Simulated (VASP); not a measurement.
# CaS (I4/mmm) in VASP: single point with PBE

Aim: the single point of CaS with PBE.

Program: VASP 6.6.1. These are calculated values, not measurements. Logs are shortened: lines on timing, memory, paths and dates and some standing lists are left out, and cuts for length are marked.

## 1. The cell of the first run

It takes space group I4/mmm (No. 139, tetragonal). Conventional cell: a = 3.967 Å, b = 3.967 Å, c = 5.752 Å, α = 90.00°, β = 90.00°, γ = 90.00°. S (site symmetry 4/mmm) has 6 Ca at 2.81 to 2.88 Å within 3.7 Å. Within 3.7 Å of Ca (site symmetry 4/mmm) lie 6 S at 2.81 to 2.88 Å.

## 2. Single point, PBE

Input file INCAR:

```
ALGO = Normal
EDIFF = 1E-6
ENCUT = 500
GGA = PE
GGA_COMPAT = F
ISIF = 2
ISMEAR = 0
LASPH = T
LCHARG = F
LREAL = F
LWAVE = F
NBANDS = 24
NELM = 120
PREC = Accurate
SIGMA = 0.01
```

Input file KPOINTS:

```
k-points
0
Gamma
  6 6 4
```

Input file POSCAR:

```
CaS
1.0
    3.9670000000      0.0000000000      0.0000000000
    0.0000000000      3.9670000000      0.0000000000
    0.0000000000      0.0000000000      5.7524578086
S Ca
2 2
Direct
    0.0000000000      0.0000000000      0.0000000000
    0.5000000000      0.5000000000      0.5000000000
    0.5000000000      0.5000000000      0.0000000000
    0.0000000000      0.0000000000      0.5000000000
```

Potentials or basis: VASP PAW PBE potentials, release 64 (S, Ca_sv).

Run with:

```sh
$ cat potpaw_PBE.64/S/POTCAR potpaw_PBE.64/Ca_sv/POTCAR > POTCAR
$ mpirun -np 1 vasp_std > vasp.out
```

OUTCAR:

```text
EDIFF = 1E-6
   ENCUT = 500
   GGA = PE
   ISIF = 2
   ISMEAR = 0
   LASPH = T
   LREAL = F
   NELM = 120
   PREC = Accurate

 ion  position               nearest neighbor table
   1  0.000  0.000  0.000-   3 2.81   3 2.81   3 2.81   3 2.81   4 2.88   4 2.88
   2  0.500  0.500  0.500-   4 2.81   4 2.81   4 2.81   4 2.81   3 2.88   3 2.88
   3  0.500  0.500  0.000-   1 2.81   1 2.81   1 2.81   1 2.81   2 2.88   2 2.88
   4  0.000  0.000  0.500-   2 2.81   2 2.81   2 2.81   2 2.81   1 2.88   1 2.88

  LATTYP: Found a simple tetragonal cell.
 ALAT       =     3.9670000000
 C/A-ratio  =     1.4500775923

  Lattice vectors:

 A1 = (   3.9670000000,   0.0000000000,   0.0000000000)
 A2 = (   0.0000000000,   3.9670000000,   0.0000000000)
 A3 = (   0.0000000000,   0.0000000000,   5.7524578086)

Analysis of symmetry for initial positions (statically):
=====================================================================
 Subroutine PRICEL returns following result:

  LATTYP: Found a body centered tetragonal cell.
 ALAT       =     3.9670000000
 C/A-ratio  =     1.4500775923

  Lattice vectors:

 A1 = (   1.9835000000,  -1.9835000000,  -2.8762289043)
 A2 = (  -1.9835000000,   1.9835000000,  -2.8762289043)
 A3 = (   1.9835000000,   1.9835000000,   2.8762289043)

   2 primitive cells build up your supercell.

 Routine SETGRP: Setting up the symmetry group for a
 simple tetragonal supercell.

 Subroutine GETGRP returns: Found 16 space group operations
 (whereof 16 operations were pure point group operations)
 out of a pool of 16 trial point group operations.

The static configuration has the point symmetry D_4h.

Analysis of symmetry for dynamics (positions and initial velocities):
=====================================================================
 Subroutine PRICEL returns following result:

  LATTYP: Found a body centered tetragonal cell.
 ALAT       =     3.9670000000
 C/A-ratio  =     1.4500775923

  Lattice vectors:

 A1 = (   1.9835000000,  -1.9835000000,  -2.8762289043)
 A2 = (  -1.9835000000,   1.9835000000,  -2.8762289043)
 A3 = (   1.9835000000,   1.9835000000,   2.8762289043)

   2 primitive cells build up your supercell.

 Routine SETGRP: Setting up the symmetry group for a
 simple tetragonal supercell.

 Subroutine GETGRP returns: Found 16 space group operations
 (whereof 16 operations were pure point group operations)
 out of a pool of 16 trial point group operations.

The dynamic configuration has the point symmetry D_4h.

 Subroutine INISYM returns: Found 16 space group operations
 (whereof 16 operations are pure point group operations),
 and found     2 'primitive' translations

----------------------------------------------------------------------------------------

                                     Primitive cell

  volume of cell :      45.2635

  direct lattice vectors                    reciprocal lattice vectors
     1.983500000 -1.983500000 -2.876228904     0.252079657  0.000000000 -0.173838737
    -1.983500000  1.983500000 -2.876228904    -0.000000000  0.252079657 -0.173838737
     1.983500000  1.983500000  2.876228904     0.252079657  0.252079657  0.000000000

  length of vectors
     4.017615861  4.017615861  4.017615861     0.306209177  0.306209177  0.356494470

  position of ions in fractional coordinates (direct lattice)
     0.000000000  0.000000000  0.000000000
     0.500000000  0.500000000  0.000000000

  ion indices of the primitive-cell ions
   primitive index   ion index
                 1           1
                 2           4

----------------------------------------------------------------------------------------

 KPOINTS: k-points

Automatic generation of k-mesh.
 Grid dimensions read from file:
 generate k-points for:    6    6    4

 Generating k-lattice:

  Cartesian coordinates                     Fractional coordinates (reciprocal lattice)
     0.042013276  0.000000000  0.000000000     0.166666667  0.000000000  0.000000000
     0.000000000  0.042013276  0.000000000     0.000000000  0.166666667  0.000000000
     0.000000000  0.000000000  0.043459684     0.000000000  0.000000000  0.250000000

  Length of vectors
     0.042013276  0.042013276  0.043459684

  Shift w.r.t. Gamma in fractional coordinates (k-lattice)
     0.000000000  0.000000000  0.000000000

 Subroutine IBZKPT returns following result:
 ===========================================

 Found     30 irreducible k-points:

 Following reciprocal coordinates:
            Coordinates               Weight
  0.000000  0.000000  0.000000      1.000000
  0.166667  0.000000  0.000000      4.000000
  0.333333  0.000000  0.000000      4.000000
  0.500000  0.000000  0.000000      2.000000
  0.166667  0.166667  0.000000      4.000000
  0.333333  0.166667  0.000000      8.000000
[... 16 lines left out ...]
  0.333333  0.000000  0.500000      4.000000
  0.500000  0.000000  0.500000      2.000000
 [... further k-points ...]
   k-points           NKPTS =     30   k-points in BZ     NKDIM =     30   number of bands    NBANDS=     24
   number of dos      NEDOS =    301   number of ions     NIONS =      4
   total plane-waves  NPLWV =  37800
   dimension x,y,z NGX =    30 NGY =   30 NGZ =   42
   dimension x,y,z NGXF=    60 NGYF=   60 NGZF=   84
   ions per type =               2   2
   NGX,Y,Z   is equivalent  to a cutoff of  12.57, 12.57, 12.14 a.u.
   NGXF,Y,Z  is equivalent  to a cutoff of  25.14, 25.14, 24.28 a.u.
 SYSTEM =  unknown system
   PREC   = accura    normal or accurate (medium, high low for compatibility)
   ISTART =      0    job   : 0-new  1-cont  2-samecut
   ICHARG =      2    charge: 1-file 2-atom 10-const
   ISPIN  =      1    spin polarized calculation?
   LNONCOLLINEAR =      F non collinear calculations
   LSORBIT =      F    spin-orbit coupling
   LASPH  =      T    aspherical Exc in radial PAW
   ENCUT  =  500.0 eV  36.75 Ry    6.06 a.u.   7.23  7.23 10.49*2*pi/ulx,y,z
   NELM   =    120;   NELMIN=  2; NELMDL= -5     # of ELM steps
   EDIFF  = 0.1E-05   stopping-criterion for ELM
   LREAL  =      F    real-space projection
   EDIFFG = 0.1E-04   stopping-criterion for IOM
   NSW    =      0    number of steps for IOM
   IBRION =     -1    ionic relax: 0-MD 1-quasi-New 2-CG
   NFREE  =      0    steps in history (QN), initial steepest desc. (CG)
   ISIF   =      2    stress and relaxation
   ISYM   =      2    0-nonsym 1-usesym 2-fastsym
   POTIM  = 0.5000    time-step for ionic-motion
   TEBEG  =    0.0;   TEEND  =   0.0 temperature during run
   PSTRESS=    0.0 pullay stress
   NELECT =      32.0000    total number of electrons
   NUPDOWN=      -1.0000    fix difference up-down
   EMIN   =  10.00;   EMAX   =-10.00  energy-range for DOS
   EFERMI =   0.00;   METHOD = LEGACY
   ISMEAR =     0;   SIGMA  =   0.01  broadening in eV -4-tet -1-fermi 0-gaus
   EFERMI_NEDOS =   21; number of points for ismear=-14 and -15
   IALGO  =     38    algorithm
   IMIX   =      4    mixing-type and parameters
     AMIX     =   0.40;   BMIX     =  1.00
     AMIX_MAG =   1.60;   BMIX_MAG =  1.00
  volume/ion in A,a.u.               =      22.63       152.73
  Fermi-wavevector in a.u.,A,eV,Ry     =   1.157530  2.187414 18.230112  1.339875
  Thomas-Fermi vector in A             =   2.294140
   LORBIT       =      0    0 simple, 1 ext, 2 COOP (PROOUT), +10 PAW based schemes
   GGA     = PE    functional components
   LHFCALC =     F    Hartree Fock is set to
   AEXX    =    0.0000 exact exchange contribution
   IVDW    =     0    specifies the selected vdW correction
   LEPSILON=     F    determine dielectric tensor
   LRPA    =     F    only Hartree local field effects (RPA)
 non-spin polarized calculation
 Gauss-broadening in eV      SIGMA  =   0.01
  energy-cutoff  :      500.00
  volume of cell :       90.53
 maximum number of plane-waves:      2316
 NGX is ok and might be reduce to    30
   NGX = 15   NGY = 15   NGZ = 21

 number of electron      31.9999999 magnetization

 Free energy of the ion-electron system (eV)
  ---------------------------------------------------
  ext. energy  EPLUGINS =         0.00000000
  ---------------------------------------------------
  free energy    TOTEN  =       -20.69823661 eV

  energy without entropy =      -20.69823661  energy(sigma->0) =      -20.69823661

 E-fermi :   2.9425     XC(G=0):  -9.4006

 val. band max:        2.8794946616   @ k =   0.0000   0.0000   0.0000
 cond. band min:       5.1791846676   @ k =   0.5000   0.5000   0.0000
 fundamental gap:      2.2996900060
 Fermi energy:         2.9424774874

 k-point     1 :       0.0000    0.0000    0.0000
  band No.  band energies     occupation
      1     -36.2545      2.00000
      2     -36.2389      2.00000
      3     -17.3734      2.00000
      4     -17.2835      2.00000
      5     -17.2835      2.00000
      6     -17.2430      2.00000
[... 16 lines left out ...]
     23       7.6871      0.00000
     24       8.4700      0.00000

 k-point     2 :       0.1667    0.0000    0.0000
  band No.  band energies     occupation
      1     -36.2523      2.00000
      2     -36.2387      2.00000
      3     -17.3628      2.00000
      4     -17.3083      2.00000
      5     -17.2769      2.00000
      6     -17.2670      2.00000
[... 16 lines left out ...]
     23       8.4673      0.00000
     24       8.9759      0.00000

 k-point     3 :       0.3333    0.0000    0.0000
  band No.  band energies     occupation
      1     -36.2470      2.00000
      2     -36.2392      2.00000
      3     -17.3551      2.00000
      4     -17.3351      2.00000
      5     -17.3322      2.00000
      6     -17.2697      2.00000
[... 16 lines left out ...]
     23       9.0974      0.00000
     24       9.1371      0.00000
[... 514 lines left out ...]
 k-point    23 :       0.3333    0.0000    0.5000
  band No.  band energies     occupation
      1     -36.2430      2.00000
      2     -36.2430      2.00000
      3     -17.3946      2.00000
      4     -17.3946      2.00000
      5     -17.2593      2.00000
      6     -17.2593      2.00000
[... 16 lines left out ...]
     23       9.4608      0.00000
     24       9.4608      0.00000

 k-point    24 :       0.5000    0.0000    0.5000
  band No.  band energies     occupation
      1     -36.2418      2.00000
      2     -36.2418      2.00000
      3     -17.4209      2.00000
      4     -17.4209      2.00000
      5     -17.2579      2.00000
      6     -17.2579      2.00000
[... 16 lines left out ...]
     23       9.1679      0.00000
     24       9.1679      0.00000

 [... further k-points ...]

------------------------ aborting loop because EDIFF is reached ----------------------------------------

  FORCE on cell =-STRESS in cart. coord.  units (eV):
  Direction    XX          YY          ZZ          XY          YZ          ZX
  --------------------------------------------------------------------------------------
  -------------------------------------------------------------------------------------
  Total        1.6625898      1.6625898      0.0720984      0.0000000     -0.0000000      0.0000000
  in kB       29.4250930     29.4250930      1.2760228      0.0000000     -0.0000000      0.0000000
  external PRESSURE =      20.0420696 kB  Pullay stress =       0.0000000 kB

 VOLUME and BASIS-vectors are now :
 -----------------------------------------------------------------------------
  energy-cutoff  :      500.00
  volume of cell :       90.53
      direct lattice vectors                 reciprocal lattice vectors
     3.967000000  0.000000000  0.000000000     0.252079657  0.000000000  0.000000000
     0.000000000  3.967000000  0.000000000     0.000000000  0.252079657  0.000000000
     0.000000000  0.000000000  5.752457809     0.000000000  0.000000000  0.173838737

 POSITION                                       TOTAL-FORCE (eV/Angst)
 -----------------------------------------------------------------------------------
      0.00000      0.00000      0.00000        -0.000000     -0.000000      0.000000
      1.98350      1.98350      2.87623        -0.000000     -0.000000     -0.000000
      1.98350      1.98350      0.00000         0.000000      0.000000      0.000000
      0.00000      0.00000      2.87623        -0.000000     -0.000000     -0.000000
 -----------------------------------------------------------------------------------
    total drift:                                0.000000      0.000000     -0.000000

  FREE ENERGIE OF THE ION-ELECTRON SYSTEM (eV)
  ---------------------------------------------------
  free  energy   TOTEN  =       -20.6982366142 eV

  energy  without entropy=      -20.6982366142  energy(sigma->0) =      -20.69823661
```

Wall time 41 s (1 thread of AMD EPYC 7R13 (Zen 3), shared host); peak memory 0.18 GiB.

Results:

```
Free energy            : -20.6982 eV
Pressure               : 2.0 GPa
Band gap on the k mesh : 2.30 eV
```

Levels at points of the mesh, in eV from the valence-band top:
```csv
k point,band 14,band 15,band 16,band 17,band 18,band 19
"(0.00, 0.00, 0.00)",-0.02,0.00,0.00,2.31,4.03,4.19
"(0.50, 0.00, 0.00)",-1.42,-1.15,-1.15,5.23,5.23,5.57
"(0.50, 0.50, 0.00)",-0.87,-0.84,-0.84,2.30,2.30,5.64
"(0.00, 0.00, 0.50)",-0.50,-0.50,-0.50,3.03,3.03,5.18
"(0.50, 0.00, 0.50)",-1.21,-1.21,-1.21,5.25,5.25,6.12
"(0.50, 0.50, 0.50)",-1.81,-1.53,-1.53,4.72,4.72,4.72
```
